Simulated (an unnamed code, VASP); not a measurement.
# SiC (honeycomb SiC, 2 layers, AB' stacking): VASP beside the unnamed code, part 2 of 2

One calculation is typed for both programs; each brings its own data sets. How far apart do they land? Of the first pair: The structure shown is the start of the unnamed-code relaxation below; VASP solves that cell, so the two are compared at the walk's first step.

VASP 6.6.1 and the unnamed code.

So far: The starting structure; the unnamed code: relaxation, PBE with D3(BJ).

## Step 3: VASP: single point, PBE with D3(BJ), start cell, pair 1

Level of this step: PBE with D3(BJ); plane waves and PAW (C, Si) (VASP).

The same cell, functional, mesh and smearing now go to VASP, with its own data sets.

Lines of VASP's logs that name or quote its potential files are left out.

File INCAR:

```
SYSTEM = SiC
PREC = Accurate
ENCUT = 520
EDIFF = 1E-06
NELM = 120
ISMEAR = -1
SIGMA = 0.05
LREAL = .FALSE.
ALGO = Normal
GGA = PE
IVDW = 12
NBANDS = 14
LORBIT = 11
LWAVE = .FALSE.
LCHARG = .FALSE.
ISIF = 2
LDIPOL = .TRUE.
IDIPOL = 3
DIPOL = 0.5 0.5 0.5
LVHAR = .TRUE.
LASPH = .TRUE.
GGA_COMPAT = .FALSE.
EFERMI = MIDGAP
NELMDL = -8
```

File POSCAR:

```
SiC
1.0
    3.1000000000      0.0000000000      0.0000000000
   -1.5500000000      2.6846790000      0.0000000000
    0.0000000000      0.0000000000     20.3000000000
C Si
2 2
Direct
    0.6666666667      0.3333333333      0.4187192118
    0.6666666667      0.3333333333      0.5812807882
    0.3333333334      0.6666666666      0.4187192118
    0.0000000000      1.0000000000      0.5812807882
```

File KPOINTS:

```
Automatic mesh
0
Gamma
12 12 1
0 0 0
```

The projector-augmented-wave data sets are C and Si (PBE family, release 64).

The run is started by

```bash
mpirun -np 1 vasp_std
```

Numbers of over 12 decimals in the logs are rounded to 6 here.

Log:

```text
[banner, memory and clock lines left out]
running    1 mpi-ranks, on    1 nodes
 distrk:  each k-point on    1 cores,    1 groups
 distr:  one band on    1 cores,    1 groups

 POSCAR found type information on POSCAR C Si
 POSCAR found :  2 types and       4 ions
 LDA part: xc-table for (Slater+PW92), standard interpolation
 POSCAR, INCAR and KPOINTS ok, starting setup
 FFT: planning ... GRIDC
 FFT: planning ... GRID_SOFT
 FFT: planning ... GRID
 WAVECAR not read
 entering main loop
       N       E                     dE             d eps       ncg     rms          rms(c)
DAV:   1     0.965803222106E+02    0.96580E+02   -0.56017E+03   532   0.843E+02
DAV:   2    -0.186975789025E+02   -0.11528E+03   -0.10479E+03   840   0.174E+02
DAV:   3    -0.327341208197E+02   -0.14037E+02   -0.13823E+02   736   0.645E+01
DAV:   4    -0.332989979231E+02   -0.56488E+00   -0.56394E+00   718   0.164E+01
DAV:   5    -0.333164611304E+02   -0.17463E-01   -0.17461E-01   732   0.277E+00
DAV:   6    -0.333171658025E+02   -0.70467E-03   -0.70453E-03   718   0.609E-01
DAV:   7    -0.333172051553E+02   -0.39353E-04   -0.39353E-04   808   0.136E-01
DAV:   8    -0.333172063691E+02   -0.12139E-05   -0.12139E-05   710   0.215E-02    0.136E+01
DAV:   9    -0.280174703469E+02    0.52997E+01   -0.13017E+01   712   0.217E+01    0.583E+00
DAV:  10    -0.279839973371E+02    0.33473E-01   -0.18446E+00   756   0.733E+00    0.269E+00
DAV:  11    -0.279145591857E+02    0.69438E-01   -0.14014E-01   736   0.225E+00    0.109E+00
DAV:  12    -0.278902831898E+02    0.24276E-01   -0.35722E-02   726   0.124E+00    0.209E-01
DAV:  13    -0.278890535527E+02    0.12296E-02   -0.53030E-03   758   0.417E-01    0.128E-01
DAV:  14    -0.278864054724E+02    0.26481E-02   -0.30136E-03   736   0.300E-01    0.723E-02
[...]
DAV:  18    -0.278884402061E+02   -0.27700E-03   -0.35057E-05   640   0.239E-02    0.116E-02
DAV:  19    -0.278884655496E+02   -0.25344E-04   -0.16596E-06   686   0.696E-03    0.675E-03
DAV:  20    -0.278885565290E+02   -0.90979E-04   -0.98651E-06   634   0.106E-02    0.208E-03
DAV:  21    -0.278885933116E+02   -0.36783E-04   -0.30801E-06   658   0.570E-03    0.401E-03
DAV:  22    -0.278886214798E+02   -0.28168E-04   -0.16616E-06   664   0.493E-03    0.145E-03
DAV:  23    -0.278886266217E+02   -0.51419E-05   -0.13033E-07   542   0.190E-03    0.692E-04
DAV:  24    -0.278886296631E+02   -0.30414E-05   -0.11976E-07   512   0.157E-03    0.208E-04
DAV:  25    -0.278886300160E+02   -0.35291E-06   -0.19058E-08   518   0.636E-04
   1 F= -.28608925E+02 E0= -.28608925E+02  d E =-.161850E-05
```

OUTCAR, selected parts (step 3):

```text
ion  position               nearest neighbor table
   1  0.667  0.333  0.419-   3 1.79   3 1.79   3 1.79
   2  0.667  0.333  0.581-   4 1.79   4 1.79   4 1.79
   3  0.333  0.667  0.419-   1 1.79   1 1.79   1 1.79
   4  0.000  0.000  0.581-   2 1.79   2 1.79   2 1.79

  LATTYP: Found a hexagonal cell.
 ALAT       =     3.1000000000
 C/A-ratio  =     6.5483870968

 Subroutine GETGRP returns: Found 12 space group operations
 (whereof  6 operations were pure point group operations)

The static configuration has the point symmetry C_3v.
 The point group associated with its full space group is D_3d.

 Found     19 irreducible k-points:

   k-points           NKPTS =     19   k-points in BZ     NKDIM =     19   number of bands    NBANDS=     14

   dimension x,y,z NGX =    24 NGY =   24 NGZ =  160
   dimension x,y,z NGXF=    48 NGYF=   48 NGZF=  320

   ENCUT  =  520.0 eV  38.22 Ry    6.18 a.u.   5.76  5.76 37.74*2*pi/ulx,y,z

   NELECT =      16.0000    total number of electrons

 k-points in reciprocal lattice and weights: Automatic mesh
   0.00000000  0.00000000  0.00000000       0.007
   0.08333333  0.00000000  0.00000000       0.042
   0.16666667  0.00000000  0.00000000       0.042
   0.25000000  0.00000000  0.00000000       0.042
   0.33333333  0.00000000  0.00000000       0.042
   0.41666667  0.00000000  0.00000000       0.042
   0.50000000  0.00000000  0.00000000       0.021
   0.08333333  0.08333333  0.00000000       0.042
   0.16666667  0.08333333  0.00000000       0.083
[...]
0.33333333  0.25000000  0.00000000       0.083
   0.33333333  0.33333333  0.00000000       0.014

 dipolmoment           0.000000      0.000000     -0.000000 electrons x Angstroem

 average (electrostatic) potential at core
       1 -55.0030       2 -55.0030       3 -90.6040       4 -90.6040

 E-fermi :  -0.7885

 k-point     1 :       0.0000    0.0000    0.0000
  band No.  band energies     occupation
    ...
      4      -4.6711      2.00000
      5      -3.2669      2.00000
      6      -3.2669      2.00000
      7      -3.1761      2.00000
      8      -3.1761      2.00000
      9       1.0680      0.00000
     10       2.3722      0.00000
     11       3.1654      0.00000
     12       3.8843      0.00000
     13       3.9970      0.00000
    ...

 k-point     2 :       0.0833    0.0000    0.0000
  band No.  band energies     occupation
    ...
      4      -4.5614      2.00000
      5      -3.7873      2.00000
      6      -3.6554      2.00000
      7      -3.4069      2.00000
      8      -3.3077      2.00000
      9       1.2878      0.00000
     10       2.5221      0.00000
     11       3.3178      0.00000
     12       4.0409      0.00000
     13       4.1312      0.00000
    ...

 k-point     3 :       0.1667    0.0000    0.0000
  band No.  band energies     occupation
    ...
      4      -5.0137      2.00000
      5      -4.8475      2.00000
      6      -4.2072      2.00000
      7      -3.7519      2.00000
      8      -3.6350      2.00000
      9       1.7387      0.00000
     10       2.8508      0.00000
     11       3.6235      0.00000
     12       3.9945      0.00000
     13       4.3546      0.00000
    ...

 Edisp (eV)   -0.72030

  Total      -1.08114    -1.08114     1.62223     0.00000     0.00000    -0.00000
  in kB     -10.25281   -10.25281    15.38415     0.00000     0.00000    -0.00000
  external pressure =       -1.71 kB  Pullay stress =        0.00 kB

  energy-cutoff  :      520.00
  volume of cell :      168.95
      direct lattice vectors                 reciprocal lattice vectors
     3.100000000  0.000000000  0.000000000     0.322580645  0.186242005  0.000000000
    -1.550000000  2.684679000  0.000000000     0.000000000  0.372484010  0.000000000
     0.000000000  0.000000000 20.300000000     0.000000000  0.000000000  0.049261084

 POSITION                                       TOTAL-FORCE (eV/Angst)
 -----------------------------------------------------------------------------------
      1.55000      0.89489      8.50000         0.000000      0.000000     -0.257752
      1.55000      0.89489     11.80000        -0.000000     -0.000000      0.257752
      0.00000      1.78979      8.50000        -0.000000      0.000000     -0.238859
      0.00000      0.00000     11.80000        -0.000000     -0.000000      0.238859
 -----------------------------------------------------------------------------------
    total drift:                               -0.000000      0.000000     -0.000000

  FREE ENERGIE OF THE ION-ELECTRON SYSTEM (eV)
  ---------------------------------------------------
  free  energy   TOTEN  =       -28.6089254836 eV

  energy  without entropy=      -28.6089238651  energy(sigma->0) =      -28.60892467

 vacuum level on the upper side and lower side of the slab         3.296         3.296

 total charge
# of ion       s       p       d       tot
------------------------------------------
    1        0.849   1.685   0.000   2.534
    2        0.849   1.685   0.000   2.534
    3        0.737   0.980   0.000   1.716
    4        0.737   0.980   0.000   1.716
--------------------------------------------------
tot          3.172   5.329   0.000   8.501

[... 3 further parts left out ...]
```

## Step 4: Differences

Known differences besides the potentials themselves: the cutoff is 420 eV in the unnamed code and 520 eV in VASP. Total energies have different zeros and are not compared.

Forces (eV/Å; atoms numbered as in POSCAR):

| atom | unnamed code x, y, z | VASP x, y, z |
| --- | --- | --- |
| C1 | 0.000, 0.000, -0.258 | 0.000, 0.000, -0.258 |
| C2 | 0.000, 0.000, 0.258 | 0.000, 0.000, 0.258 |
| Si3 | 0.000, 0.000, -0.238 | 0.000, 0.000, -0.239 |
| Si4 | 0.000, 0.000, 0.238 | 0.000, 0.000, 0.239 |

The forces differ by 0.4 meV/Å r.m.s., which is 0.3 % of the r.m.s. force of 0.143 eV/Å (both taken over all components). Where the cell holds vacuum, a pressure given here is an average over it and none of the material.

## Step 5: unnamed code: relaxation, PBE with D3(BJ)

This run makes the geometry at which the two programs are then compared.

The structure compared here is the end of the unnamed-code relaxation.

This is the run of step 2 again, met here at its other cell.

## Step 6: VASP: single point, PBE with D3(BJ), cell relaxed in part, pair 2

The same cell, functional, mesh and smearing now go to VASP, with its own data sets.

INCAR, as its differences from that of step 3:

```diff
@@ -2,3 +2,3 @@
 PREC = Accurate
-ENCUT = 520
+ENCUT = 600
 EDIFF = 1E-06
```

File POSCAR:

```
SiC
1.0
    3.0890178998      0.0000000000      0.0000000000
   -1.5445089499      2.6751679740      0.0000000000
    0.0000000000      0.0000000000     20.3000000000
C Si
2 2
Direct
    0.6666666667      0.3333333333      0.4043001196
    0.6666666667      0.3333333333      0.5956998804
    0.3333333334      0.6666666666      0.4045606925
    0.0000000000      1.0000000000      0.5954393075
```

KPOINTS is that of step 3.

The run is started by

```bash
mpirun -np 1 vasp_std
```

Log:

```text
[... set-up lines as in an earlier step ...]
 entering main loop
       N       E                     dE             d eps       ncg     rms          rms(c)
DAV:   1     0.104315278535E+03    0.10432E+03   -0.60163E+03   532   0.948E+02
DAV:   2    -0.176857658508E+02   -0.12200E+03   -0.10992E+03   846   0.176E+02
DAV:   3    -0.330440127686E+02   -0.15358E+02   -0.15133E+02   708   0.682E+01
DAV:   4    -0.336741114592E+02   -0.63010E+00   -0.62832E+00   730   0.173E+01
[...]
DAV:  23    -0.280760112405E+02   -0.59176E-05   -0.27834E-07   548   0.249E-03    0.405E-04
DAV:  24    -0.280760132248E+02   -0.19843E-05   -0.10613E-07   518   0.152E-03    0.185E-04
DAV:  25    -0.280760135833E+02   -0.35842E-06   -0.18205E-08   530   0.634E-04
   1 F= -.28724638E+02 E0= -.28724638E+02  d E =-.180014E-08
```

OUTCAR, selected parts (step 6):

```text
 Edisp (eV)   -0.64862

  Total      -0.09927    -0.09927    -0.02337     0.00000    -0.00000     0.00000
  in kB      -0.94813    -0.94813    -0.22324     0.00000    -0.00000     0.00000
  external pressure =       -0.71 kB  Pullay stress =        0.00 kB

 POSITION                                       TOTAL-FORCE (eV/Angst)
 -----------------------------------------------------------------------------------
      1.54451      0.89172      8.20729         0.000000      0.000000     -0.002594
      1.54451      0.89172     12.09271         0.000000      0.000000      0.002594
      0.00000      1.78345      8.21258        -0.000000      0.000000     -0.001891
      0.00000      0.00000     12.08742         0.000000     -0.000000      0.001891
 -----------------------------------------------------------------------------------
    total drift:                               -0.000000      0.000000      0.000002

  FREE ENERGIE OF THE ION-ELECTRON SYSTEM (eV)
  ---------------------------------------------------
  free  energy   TOTEN  =       -28.7246375605 eV

  energy  without entropy=      -28.7246375587  energy(sigma->0) =      -28.72463756

[... 1 part as in an earlier step ...]

[... 2 further parts left out ...]
[key lines of the parts left out:]
E-fermi :  -0.6852
```

## Step 7: Comparison

What differs besides the data sets and the points named for the pairs above, as far as they apply: the cutoff is 420 eV in the unnamed code and 600 eV in VASP; the unnamed code's pressure holds a Pulay correction, VASP's none. Total energies have different zeros and are not compared.

Both answers:

| quantity | unnamed code | VASP | difference |
| --- | --- | --- | --- |
| pressure (GPa) | -0.01 | -0.07 | +0.06 |
| gap on the k mesh (eV) | 1.754 | 1.746 | +0.008 |

A gap on the mesh is an upper bound, since the band edges may lie between its points. Where the cell holds vacuum, a pressure given here is an average over it and none of the material.

## Step 8: Results

```
r.m.s. force difference (single point, PBE with D3(BJ), start cell, pair 1)                   : 0.43 meV/Å
difference in gap on the k mesh (single point, PBE with D3(BJ), cell relaxed in part, pair 2) : 0.0076 eV
```

What this shows: The difference in gap on the k mesh is 0.0076 eV (single point, PBE with D3(BJ), cell relaxed in part, pair 2), within the 0.08 eV picked in this series as the mark of a large difference. Such differences can come from data sets, numerical settings and the points named under the comparisons, not from the functional's error against experiment.

[Lines on the potential files, build, host, timing and source positions are cut from VASP's logs without a mark.]

[Logs are printed without paths, hosts, clocks, repeated set-up lines and the standing remarks that a program may print on its own settings, such as how far it seeks lower states.]

[Hosts, paths, dates, database ids (printed as entryN), source tags and the programs' standing remarks are cut or masked in the printed files.]

[VASP runs that did not converge can be left out without a line of their own.]
